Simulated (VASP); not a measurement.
# Si (P1) in VASP: notebook

Runs on Si. Level: PBEsol. Tasks: single point.

All numbers are computed with VASP 6.6.1; they aren't measurements. Logs are shortened: lines on timing, memory, paths and dates and some standing lists are left out, and cuts for length are marked.

**1. The cell of the first run**

The typed cell holds 16 atoms: a = 7.679 Å, b = 7.679 Å, c = 7.679 Å, α = 60.00°, β = 60.00°, γ = 60.00°.

**2. Single point, PBEsol**

INCAR reads:

```
PREC     = Accurate       # precision mode
ENCUT    = 520            # plane-wave cutoff, eV
EDIFF    = 1E-6           # SCF threshold, eV
ISMEAR   = -1             # smearing method
SIGMA    = 0.17           # smearing width, eV
LREAL    = Auto         
LASPH    = T              # aspherical terms in the spheres
NELM     = 100            # most SCF steps
ALGO     = Normal         # electronic algorithm
ISIF     = 2              # what is computed and relaxed
LWAVE    = F              # write WAVECAR
LCHARG   = F              # write CHGCAR
GGA      = PS             # functional
NBANDS   = 46             # bands
```

KPOINTS reads:

```
Automatic mesh
0
Gamma
  2 2 2
```

POSCAR reads:

```
Si
1.0
    0.0000000000      5.4300000000      5.4300000000
    5.4300000000      0.0000000000      5.4300000000
    5.4300000000      5.4300000000      0.0000000000
Si
16
Direct
    0.0058287293     -0.0011141805     -0.0150000000
    0.1231491713      0.0776243094      0.1493001842
   -0.0051657459      0.0193093923      0.4847790055
    0.1542265193      0.1562154696      0.5762707182
   -0.0373664825      0.5197053407      0.0358931860
    0.1387292818      0.5889686924      0.1457090239
   -0.0061049724      0.5276703499      0.5128637201
    0.0905893186      0.6418600368      0.6691896869
    0.4933793738      0.0402670350     -0.0325690608
    0.6390515654      0.1161418048      0.1126795580
    0.5165377532     -0.0186187845      0.4832228361
    0.6104880295      0.1407826888      0.6041896869
    0.5088950276      0.4871823204     -0.0100000000
    0.5768968692      0.6461049724      0.1309668508
    0.4677348066      0.4941620626      0.5285082873
    0.6406721915      0.6096224678      0.6436740331
```

Potentials or basis: VASP PAW PBE potentials, release 64 (Si).

Launch:

```sh
$ cat potpaw_PBE.64/Si/POTCAR > POTCAR
$ mpirun -np 1 vasp_std > vasp.out
```

OUTCAR:

```text
PREC = Accurate
   ENCUT = 520
   EDIFF = 1E-6
   ISMEAR = -1
   LREAL = Auto
   LASPH = T
   NELM = 100
   ISIF = 2
   GGA = PS

 ion  position               nearest neighbor table
   1  0.006  0.999  0.985-   2 2.28  10 2.30   4 2.57   6 2.58
   2  0.123  0.078  0.149-   3 2.13   1 2.28   9 2.39   5 2.78
   3  0.995  0.019  0.485-   2 2.13   8 2.40  12 2.41   4 2.45
   4  0.154  0.156  0.576-  11 2.30   7 2.36   3 2.45   1 2.57
   5  0.963  0.520  0.036-   6 2.27   8 2.30  14 2.43   2 2.78
   6  0.139  0.589  0.146-   5 2.27  13 2.33   7 2.34   1 2.58
[... 8 lines left out ...]
  15  0.468  0.494  0.529-  12 2.23   8 2.38  14 2.50  16 2.54
  16  0.641  0.610  0.644-  13 2.18   7 2.23  11 2.35  15 2.54

  LATTYP: Found a face centered cubic cell.
 ALAT       =    10.8600000000

  Lattice vectors:

 A1 = (   0.0000000000,   5.4300000000,   5.4300000000)
 A2 = (   5.4300000000,   0.0000000000,   5.4300000000)
 A3 = (   5.4300000000,   5.4300000000,   0.0000000000)

Analysis of symmetry for initial positions (statically):
=====================================================================
 Subroutine PRICEL returns:
 Original cell was already a primitive cell.

 Routine SETGRP: Setting up the symmetry group for a
 face centered cubic supercell.

 Subroutine GETGRP returns: Found  1 space group operations
 (whereof  1 operations were pure point group operations)
 out of a pool of 48 trial point group operations.

The static configuration has the point symmetry C_1 .

Analysis of symmetry for dynamics (positions and initial velocities):
=====================================================================
 Subroutine PRICEL returns:
 Original cell was already a primitive cell.

 Routine SETGRP: Setting up the symmetry group for a
 face centered cubic supercell.

 Subroutine GETGRP returns: Found  1 space group operations
 (whereof  1 operations were pure point group operations)
 out of a pool of 48 trial point group operations.

The dynamic configuration has the point symmetry C_1 .

 Subroutine INISYM returns: Found  1 space group operations
 (whereof  1 operations are pure point group operations),
 and found     1 'primitive' translations

----------------------------------------------------------------------------------------

                                     Primitive cell

  volume of cell :     320.2060

  direct lattice vectors                    reciprocal lattice vectors
     0.000000000  5.430000000  5.430000000    -0.092081031  0.092081031  0.092081031
     5.430000000  0.000000000  5.430000000     0.092081031 -0.092081031  0.092081031
     5.430000000  5.430000000  0.000000000     0.092081031  0.092081031 -0.092081031

  length of vectors
     7.679179644  7.679179644  7.679179644     0.159489025  0.159489025  0.159489025

  position of ions in fractional coordinates (direct lattice)
     0.005828729  0.998885820  0.985000000
     0.123149171  0.077624309  0.149300184
     0.994834254  0.019309392  0.484779006
     0.154226519  0.156215470  0.576270718
     0.962633518  0.519705341  0.035893186
     0.138729282  0.588968692  0.145709024
[... 8 lines left out ...]
     0.467734807  0.494162063  0.528508287
     0.640672192  0.609622468  0.643674033

  ion indices of the primitive-cell ions
   primitive index   ion index
                 1           1
                 2           2
                 3           3
                 4           4
                 5           5
                 6           6
[... 8 lines left out ...]
                15          15
                16          16

----------------------------------------------------------------------------------------

 KPOINTS: Automatic mesh

Automatic generation of k-mesh.
 Grid dimensions read from file:
 generate k-points for:    2    2    2

 Generating k-lattice:

  Cartesian coordinates                     Fractional coordinates (reciprocal lattice)
    -0.046040516  0.046040516  0.046040516     0.500000000  0.000000000  0.000000000
     0.046040516 -0.046040516  0.046040516     0.000000000  0.500000000  0.000000000
     0.046040516  0.046040516 -0.046040516     0.000000000  0.000000000  0.500000000

  Length of vectors
     0.079744512  0.079744512  0.079744512

  Shift w.r.t. Gamma in fractional coordinates (k-lattice)
     0.000000000  0.000000000  0.000000000

 Subroutine IBZKPT returns following result:
 ===========================================

 Found      8 irreducible k-points:

 Following reciprocal coordinates:
            Coordinates               Weight
  0.000000  0.000000  0.000000      1.000000
  0.500000  0.000000  0.000000      1.000000
  0.000000  0.500000  0.000000      1.000000
  0.000000  0.000000  0.500000      1.000000
  0.500000  0.500000  0.500000      1.000000
  0.500000  0.500000  0.000000      1.000000
  0.000000  0.500000  0.500000      1.000000
  0.500000  0.000000  0.500000      1.000000
   k-points           NKPTS =      8   k-points in BZ     NKDIM =      8   number of bands    NBANDS=     46
   number of dos      NEDOS =    301   number of ions     NIONS =     16
   total plane-waves  NPLWV = 216000
   dimension x,y,z NGX =    60 NGY =   60 NGZ =   60
   dimension x,y,z NGXF=   120 NGYF=  120 NGZF=  120
   ions per type =              16
   NGX,Y,Z   is equivalent  to a cutoff of  12.99, 12.99, 12.99 a.u.
   NGXF,Y,Z  is equivalent  to a cutoff of  25.98, 25.98, 25.98 a.u.
 SYSTEM =  unknown system
   PREC   = accura    normal or accurate (medium, high low for compatibility)
   ISTART =      0    job   : 0-new  1-cont  2-samecut
   ICHARG =      2    charge: 1-file 2-atom 10-const
   ISPIN  =      1    spin polarized calculation?
   LNONCOLLINEAR =      F non collinear calculations
   LSORBIT =      F    spin-orbit coupling
   LASPH  =      T    aspherical Exc in radial PAW
   ENCUT  =  520.0 eV  38.22 Ry    6.18 a.u.  14.28 14.28 14.28*2*pi/ulx,y,z
   NELM   =    100;   NELMIN=  2; NELMDL= -5     # of ELM steps
   EDIFF  = 0.1E-05   stopping-criterion for ELM
   LREAL  =      T    real-space projection
   EDIFFG = 0.1E-04   stopping-criterion for IOM
   NSW    =      0    number of steps for IOM
   IBRION =     -1    ionic relax: 0-MD 1-quasi-New 2-CG
   NFREE  =      0    steps in history (QN), initial steepest desc. (CG)
   ISIF   =      2    stress and relaxation
   ISYM   =      2    0-nonsym 1-usesym 2-fastsym
   POTIM  = 0.5000    time-step for ionic-motion
   TEBEG  =    0.0;   TEEND  =   0.0 temperature during run
   PSTRESS=    0.0 pullay stress
   NELECT =      64.0000    total number of electrons
   NUPDOWN=      -1.0000    fix difference up-down
   EMIN   =  10.00;   EMAX   =-10.00  energy-range for DOS
   EFERMI =   0.00;   METHOD = LEGACY
   ISMEAR =    -1;   SIGMA  =   0.17  broadening in eV -4-tet -1-fermi 0-gaus
   EFERMI_NEDOS =   21; number of points for ismear=-14 and -15
   IALGO  =     38    algorithm
   IMIX   =      4    mixing-type and parameters
     AMIX     =   0.40;   BMIX     =  1.00
     AMIX_MAG =   1.60;   BMIX_MAG =  1.00
  volume/ion in A,a.u.               =      20.01       135.05
  Fermi-wavevector in a.u.,A,eV,Ry     =   0.957176  1.808800 12.465458  0.916185
  Thomas-Fermi vector in A             =   2.086170
   LORBIT       =      0    0 simple, 1 ext, 2 COOP (PROOUT), +10 PAW based schemes
   GGA     = PS    functional components
   LHFCALC =     F    Hartree Fock is set to
   AEXX    =    0.0000 exact exchange contribution
   IVDW    =     0    specifies the selected vdW correction
   LEPSILON=     F    determine dielectric tensor
   LRPA    =     F    only Hartree local field effects (RPA)
 non-spin polarized calculation
  energy-cutoff  :      520.00
  volume of cell :      320.21
 maximum number of plane-waves:      8646
 NGX is ok and might be reduce to    60
   NGX = 29   NGY = 29   NGZ = 29

 number of electron      64.0000000 magnetization

 Free energy of the ion-electron system (eV)
  ---------------------------------------------------
  ext. energy  EPLUGINS =         0.00000000
  ---------------------------------------------------
  free energy    TOTEN  =       -87.96120702 eV

  energy without entropy =      -87.67942446  energy(sigma->0) =      -87.82031574

 E-fermi :   6.0526     XC(G=0):  -9.5685

 val. band max:        5.9357930167   @ k =   0.0000   0.0000   0.0000
 cond. band min:       6.0761075119   @ k =   0.0000   0.0000   0.0000
 fundamental gap:      0.1403144952
 Fermi energy:         6.0526213136

 k-point     1 :       0.0000    0.0000    0.0000
  band No.  band energies     occupation
      1      -6.2608      2.00000
      2      -4.1617      2.00000
      3      -4.0158      2.00000
      4      -3.7851      2.00000
      5      -3.6351      2.00000
      6      -2.5829      2.00000
[... 36 lines left out ...]
     43       8.1570      0.00001
     44       8.2818      0.00000

 k-point     2 :       0.5000    0.0000    0.0000
  band No.  band energies     occupation
      1      -5.5513      2.00000
      2      -5.3764      2.00000
      3      -3.9105      2.00000
      4      -3.6785      2.00000
      5      -3.5274      2.00000
      6      -3.4703      2.00000
[... 36 lines left out ...]
     43       9.3436      0.00000
     44       9.5145      0.00000

 k-point     3 :       0.0000    0.5000    0.0000
  band No.  band energies     occupation
      1      -5.5303      2.00000
      2      -5.4433      2.00000
      3      -3.7957      2.00000
      4      -3.6611      2.00000
      5      -3.5705      2.00000
      6      -3.4561      2.00000
[... 36 lines left out ...]
     43       9.3808      0.00000
     44       9.4291      0.00000

 k-point     4 :       0.0000    0.0000    0.5000
  band No.  band energies     occupation
      1      -5.5342      2.00000
      2      -5.3906      2.00000
      3      -3.8514      2.00000
      4      -3.7388      2.00000
      5      -3.6404      2.00000
      6      -3.4771      2.00000
[... 36 lines left out ...]
     43       9.3708      0.00000
     44       9.6652      0.00000

 k-point     5 :       0.5000    0.5000    0.5000
  band No.  band energies     occupation
      1      -5.6064      2.00000
      2      -5.3265      2.00000
      3      -3.7601      2.00000
      4      -3.7413      2.00000
      5      -3.5621      2.00000
      6      -3.4721      2.00000
[... 36 lines left out ...]
     43       9.4148      0.00000
     44       9.5601      0.00000

 k-point     6 :       0.5000    0.5000    0.0000
  band No.  band energies     occupation
      1      -5.3118      2.00000
      2      -5.0954      2.00000
      3      -4.5022      2.00000
      4      -4.2510      2.00000
      5      -4.0439      2.00000
      6      -3.8289      2.00000
[... 36 lines left out ...]
     43       9.9187      0.00000
     44      10.0658      0.00000

 k-point     7 :       0.0000    0.5000    0.5000
  band No.  band energies     occupation
      1      -5.3285      2.00000
      2      -5.0494      2.00000
      3      -4.4096      2.00000
      4      -4.3550      2.00000
      5      -4.1992      2.00000
      6      -3.7033      2.00000
[... 36 lines left out ...]
     43       9.8352      0.00000
     44       9.9574      0.00000

 k-point     8 :       0.5000    0.0000    0.5000
  band No.  band energies     occupation
      1      -5.3819      2.00000
      2      -4.9904      2.00000
      3      -4.3937      2.00000
      4      -4.3261      2.00000
      5      -4.1587      2.00000
      6      -3.7965      2.00000
[... 36 lines left out ...]
     43       9.8219      0.00000
     44       9.9537      0.00000
 [bands above 44 left out]

------------------------ aborting loop because EDIFF is reached ----------------------------------------

  FORCE on cell =-STRESS in cart. coord.  units (eV):
  Direction    XX          YY          ZZ          XY          YZ          ZX
  --------------------------------------------------------------------------------------
  -------------------------------------------------------------------------------------
  Total        3.3283576      2.5066120      1.6165695      3.6366249      0.0199682     -4.1640164
  in kB       16.6537132     12.5420407      8.0886393     18.1961542      0.0999127    -20.8350014
  external PRESSURE =      12.4281311 kB  Pullay stress =       0.0000000 kB

 VOLUME and BASIS-vectors are now :
 -----------------------------------------------------------------------------
  energy-cutoff  :      520.00
  volume of cell :      320.21
      direct lattice vectors                 reciprocal lattice vectors
     0.000000000  5.430000000  5.430000000    -0.092081031  0.092081031  0.092081031
     5.430000000  0.000000000  5.430000000     0.092081031 -0.092081031  0.092081031
     5.430000000  5.430000000  0.000000000     0.092081031  0.092081031 -0.092081031

 POSITION                                       TOTAL-FORCE (eV/Angst)
 -----------------------------------------------------------------------------------
     10.77250      5.38020      5.45560        -1.674135      0.147547      0.165352
      1.23220      1.47940      1.09020        -0.770100     -1.931266      2.787954
      2.73720      8.03430      5.50680         2.195740      1.712915     -1.139049
      3.97740      3.96660      1.68570         0.750379      0.157039     -1.950196
      3.01690      5.42200      8.04910        -0.800799     -0.014329     -1.762947
      3.98930      1.54450      3.95140         1.136622     -0.970551      1.057947
[... 8 lines left out ...]
      5.55310      5.40960      5.22310         0.770808     -0.862330      1.867482
      6.80540      6.97400      6.78910        -1.174435     -2.729642     -0.446486
 -----------------------------------------------------------------------------------
    total drift:                                0.001560     -0.001381      0.005216

  FREE ENERGIE OF THE ION-ELECTRON SYSTEM (eV)
  ---------------------------------------------------
  free  energy   TOTEN  =       -87.9612070182 eV

  energy  without entropy=      -87.6794244624  energy(sigma->0) =      -87.82031574
```

Run time: 6.1 min. Hardware: 1 thread of Intel Xeon 8259CL, shared host; peak memory 0.47 GiB.

Results:

* Free energy: -87.9612 eV
* Pressure: 1.2 GPa
* Largest force: 3.478 eV/Å
* Band gap on the k mesh: 0.14 eV, direct

Forces in eV/Å, atoms in the order of the input:
```
Si  -1.674  0.148  0.165
Si  -0.770 -1.931  2.788
Si   2.196  1.713 -1.139
Si   0.750  0.157 -1.950
Si  -0.801 -0.014 -1.763
Si   1.137 -0.971  1.058
Si  -1.179  0.764  0.494
Si  -0.313  0.043  0.758
Si  -0.125  0.667 -1.775
Si  -0.090 -0.060  0.002
Si   0.383  0.224  0.327
Si  -1.190  0.655 -0.027
Si   1.462  1.181 -0.994
Si   0.618  1.015  0.635
Si   0.771 -0.862  1.867
Si  -1.174 -2.730 -0.446
```

Levels at points of the mesh, in eV from the valence-band top:
| k point | band 29 | band 30 | band 31 | band 32 | band 33 | band 34 | band 35 | band 36 |
| --- | --- | --- | --- | --- | --- | --- | --- | --- |
| (0.00, 0.00, 0.00) | -0.85 | -0.36 | -0.24 | 0.00 | 0.14 | 0.33 | 0.50 | 0.66 |
| (0.50, 0.00, 0.00) | -1.13 | -0.89 | -0.81 | -0.09 | 0.65 | 1.00 | 1.19 | 1.36 |
| (0.00, 0.50, 0.00) | -1.07 | -0.92 | -0.84 | -0.69 | 0.70 | 0.92 | 1.03 | 1.18 |
| (0.00, 0.00, 0.50) | -1.13 | -1.04 | -0.72 | -0.07 | 0.68 | 0.92 | 1.17 | 1.20 |
| (0.50, 0.50, 0.50) | -1.18 | -0.88 | -0.58 | -0.20 | 0.72 | 0.87 | 1.20 | 1.20 |
| (0.50, 0.50, 0.00) | -1.71 | -1.39 | -1.23 | -0.78 | 0.78 | 0.88 | 1.82 | 1.96 |
| (0.00, 0.50, 0.50) | -1.56 | -1.40 | -1.13 | -0.94 | 0.70 | 0.82 | 1.82 | 1.92 |
| (0.50, 0.00, 0.50) | -1.56 | -1.31 | -1.23 | -0.81 | 0.65 | 0.98 | 1.72 | 2.01 |

Caveat: the k points lie up to 0.50 Å⁻¹ apart; the PAW data sets were made with another functional, which shifts forces and pressure a little.

[end of part 1 of 3]
